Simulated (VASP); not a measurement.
```yaml
crystal:
  lattice:
    - [2.53042, 1.46094, 4.56342]
    - [-2.53042, 1.46094, 4.56342]
    - [0.00000, -2.92188, 4.56342]
  atoms:
    - { symbol: Fe, position: [0.85482, 0.85482, 0.85482] }
    - { symbol: Fe, position: [0.14518, 0.14518, 0.14518] }
    - { symbol: Fe, position: [0.64518, 0.64518, 0.64518] }
    - { symbol: Fe, position: [0.35482, 0.35482, 0.35482] }
    - { symbol: O, position: [0.44460, 0.75000, 0.05540] }
    - { symbol: O, position: [0.55540, 0.25000, 0.94460] }
    - { symbol: O, position: [0.05540, 0.44460, 0.75000] }
    - { symbol: O, position: [0.94460, 0.55540, 0.25000] }
    - { symbol: O, position: [0.75000, 0.05540, 0.44460] }
    - { symbol: O, position: [0.25000, 0.94460, 0.55540] }
```

Computed with PBE GGA + U (Dudarev), VASP's PBE PAW potentials (set 64) (plane waves; VASP). Run with 400 eV cut-off, 4×4×4 Γ-centred mesh, Fermi-Dirac smearing of 0.10 eV, potentials Fe O, U − J: Fe 5.30 eV.

At this cut-off the stress carries a Pulay error, which pulls relaxed volumes low. The run has a spin-polarised start. It ended ferromagnetic (20 μB per cell). Other spin orders were not tried in this run. Hematite, which this structure is, orders antiferromagnetically, so the forces and stress below are those of a higher magnetic state.

Which forces act on the atoms, in eV/Å?

| atom | Fx | Fy | Fz |
|---|---|---|---|
| Fe1 | 0.000 | 0.000 | -0.265 |
| Fe2 | 0.000 | 0.000 | 0.265 |
| Fe3 | 0.000 | 0.000 | 0.265 |
| Fe4 | 0.000 | 0.000 | -0.265 |
| O5 | 0.061 | 0.105 | 0.000 |
| O6 | -0.061 | -0.105 | 0.000 |
| O7 | -0.122 | 0.000 | 0.000 |
| O8 | 0.122 | 0.000 | 0.000 |
| O9 | 0.061 | -0.105 | 0.000 |
| O10 | -0.061 | 0.105 | 0.000 |

Give the stress tensor in GPa (positive for a compressed cell).

```
 0.54   0.00   0.00
 0.00   0.54   0.00
 0.00   0.00  -0.75
```
The pressure is its mean diagonal, 0.11 GPa.

The structure comes from a computed database's Fe2O3 entry; how it stands against other phases isn't given here. The cell was not relaxed at this level.
